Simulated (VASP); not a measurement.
Level of theory: r2SCAN meta-GGA, VASP's PBE PAW potentials (set 64) (plane waves; VASP).

VASP input:

POSCAR:
```
VN
2.9034450
  0.0000000000   0.7071067446   0.7071067446
  0.7071067446   0.0000000000   0.7071067446
  0.7071067446   0.7071067446   0.0000000000
V N
1 1
Cartesian
  0.0000000000   0.0000000000   0.0000000000
  0.7071067446   0.7071067446   0.7071067446
```

KPOINTS_OPT:
```
k-points along high-symmetry lines
10
Line-mode
Reciprocal
  0.000000   0.000000   0.000000 ! GAMMA
  0.500000   0.000000   0.500000 ! X

  0.500000   0.000000   0.500000 ! X
  0.625000   0.250000   0.625000 ! U

  0.375000   0.375000   0.750000 ! K
  0.000000   0.000000   0.000000 ! GAMMA

  0.000000   0.000000   0.000000 ! GAMMA
  0.500000   0.500000   0.500000 ! L

  0.500000   0.500000   0.500000 ! L
  0.500000   0.250000   0.750000 ! W

  0.500000   0.250000   0.750000 ! W
  0.500000   0.000000   0.500000 ! X
```

### INCAR
```
SYSTEM = VN
PREC = Accurate
ENCUT = 520
EDIFF = 1E-7
NELM = 100
ALGO = Normal
LREAL = .FALSE.
LASPH = .TRUE.
ISMEAR = -5
METAGGA = R2SCAN
LMIXTAU = .TRUE.
LMAXMIX = 4
LWAVE = .FALSE.
LCHARG = .FALSE.
LORBIT = 11
NEDOS = 601
ISIF = 2
```

File KPOINTS:
```
K-points
0
gamma
17 17 17
```

POTCAR, in this order: V_sv N (PBE.64 set). Program: vasp_std.

The run wrote:

OSZICAR:
```
       N       E                     dE             d eps       ncg     rms          rms(c)
DAV:   1     0.143165207050E+03    0.14317E+03   -0.10312E+04  4290   0.161E+03
DAV:   2    -0.283622752203E+02   -0.17153E+03   -0.16682E+03  4666   0.440E+02
DAV:   3    -0.358779956713E+02   -0.75157E+01   -0.74380E+01  4668   0.956E+01
DAV:   4    -0.359860580792E+02   -0.10806E+00   -0.10826E+00  4945   0.111E+01
DAV:   5    -0.359872995295E+02   -0.12415E-02   -0.12411E-02  4792   0.112E+00    0.339E+01
DAV:   6    -0.256171114531E+02    0.10370E+02   -0.35613E+01  5586   0.868E+01    0.865E+00
DAV:   7    -0.256676114891E+02   -0.50500E-01   -0.70380E+00  4449   0.382E+01    0.868E+00
DAV:   8    -0.256179770987E+02    0.49634E-01   -0.56130E-01  4465   0.104E+01    0.137E+00
DAV:   9    -0.256205903112E+02   -0.26132E-02   -0.10352E-01  4345   0.376E+00    0.269E-01
DAV:  10    -0.256022406218E+02    0.18350E-01   -0.15405E-02  4315   0.176E+00    0.180E-01
DAV:  11    -0.256010050205E+02    0.12356E-02   -0.43680E-03  4290   0.846E-01    0.126E-01
DAV:  12    -0.256026197739E+02   -0.16148E-02   -0.25307E-03  4290   0.564E-01    0.469E-02
DAV:  13    -0.256025709293E+02    0.48845E-04   -0.77100E-04  4300   0.338E-01    0.159E-02
DAV:  14    -0.256026090930E+02   -0.38164E-04   -0.33418E-05  4325   0.678E-02    0.265E-03
DAV:  15    -0.256026089227E+02    0.17029E-06   -0.16919E-06  4945   0.158E-02    0.242E-03
DAV:  16    -0.256026125558E+02   -0.36331E-05   -0.83034E-07  4330   0.101E-02    0.478E-03
DAV:  17    -0.256026112983E+02    0.12575E-05   -0.25143E-07  4275   0.598E-03    0.302E-03
DAV:  18    -0.256026116843E+02   -0.38596E-06   -0.95797E-08  2145   0.355E-03    0.317E-04
DAV:  19    -0.256026114497E+02    0.23457E-06   -0.86922E-09  2145   0.135E-03    0.362E-04
DAV:  20    -0.256026114367E+02    0.12998E-07   -0.12865E-09  2145   0.460E-04
   1 F= -.25602611E+02 E0= -.25602611E+02  d E =0.000000E+00
       N       E                     dE             ncg
```

File OUTCAR:
```
------------------------ aborting loop because EDIFF is reached ----------------------------------------
  FORCE on cell =-STRESS in cart. coord.  units (eV):
  Direction    XX          YY          ZZ          XY          YZ          ZX
  --------------------------------------------------------------------------------------
  Total       -0.0145470     -0.0145470     -0.0145470      0.0000000      0.0000000      0.0000000
  in kB       -1.3466654     -1.3466654     -1.3466654      0.0000000      0.0000000      0.0000000
  external PRESSURE =      -1.3466654 kB  Pullay stress =       0.0000000 kB
  volume of cell :       17.31
      direct lattice vectors                 reciprocal lattice vectors
     0.000000000  2.053045542  2.053045542    -0.243540628  0.243540628  0.243540628
     2.053045542  0.000000000  2.053045542     0.243540628 -0.243540628  0.243540628
     2.053045542  2.053045542  0.000000000     0.243540628  0.243540628 -0.243540628
 POSITION                                       TOTAL-FORCE (eV/Angst)
 -----------------------------------------------------------------------------------
      0.00000      0.00000      0.00000        -0.000000     -0.000000     -0.000000
      2.05305      2.05305      2.05305         0.000000      0.000000      0.000000
 -----------------------------------------------------------------------------------
    total drift:                                0.000000     -0.000000     -0.000000
  FREE ENERGIE OF THE ION-ELECTRON SYSTEM (eV)
  ---------------------------------------------------
  free  energy   TOTEN  =       -25.6026114367 eV

  energy  without entropy=      -25.6026114367  energy(sigma->0) =      -25.60261144

 total charge

# of ion       s       p       d       tot
------------------------------------------
    1        2.235   6.283   3.133  11.651
    2        1.257   2.554   0.000   3.811
--------------------------------------------------
tot          3.492   8.837   3.133  15.462
```
(Selected blocks of OUTCAR.)

For a metal the tetrahedron method with Blöchl corrections gives inexact stress and forces.

The structure comes from a computed database's VN entry (Fm-3m); how it stands against other phases isn't given here. It was relaxed first. The run is not spin-polarised, so no magnetic state was tried. VASP warned that the highest band is occupied, so more bands are needed.
